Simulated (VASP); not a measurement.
Given:

```
GeSe
1.0
   11.19215     0.00000     0.00000
    0.00000     3.81867     0.00000
    0.00000     0.00000     4.58927
Ge Se
4 4
Direct
  0.12870   0.25000   0.11996
  0.37130   0.75000   0.61996
  0.87130   0.75000   0.88004
  0.62870   0.25000   0.38004
  0.85061   0.25000   0.50997
  0.64939   0.75000   0.00997
  0.14939   0.75000   0.49003
  0.35061   0.25000   0.99003
```

Method: r2SCAN meta-GGA, VASP's PBE PAW potentials (set 64) (plane waves; VASP). Settings: 400 eV cut-off, 3×7×6 Γ-centred mesh, tetrahedra with Blöchl corrections, potentials Ge_d Se.

The cores are frozen, which limits the accuracy of field gradients.

Question: Give the principal components of the electric field gradient (V/Å²) and the asymmetry η at each nucleus.

Answer: 
```csv
atom,Vxx,Vyy,Vzz,η
Ge1,42.4,29.9,-72.3,0.17
Ge2,42.4,29.9,-72.3,0.17
Ge3,42.4,29.9,-72.3,0.17
Ge4,42.4,29.9,-72.3,0.17
Se5,62.6,55.1,-117.7,0.06
Se6,62.6,55.1,-117.7,0.06
Se7,62.6,55.1,-117.7,0.06
Se8,62.6,55.1,-117.7,0.06
```

The structure was generated: GeSe was put into the GeS type (Pnma), which need not be its known phase. It was relaxed first.
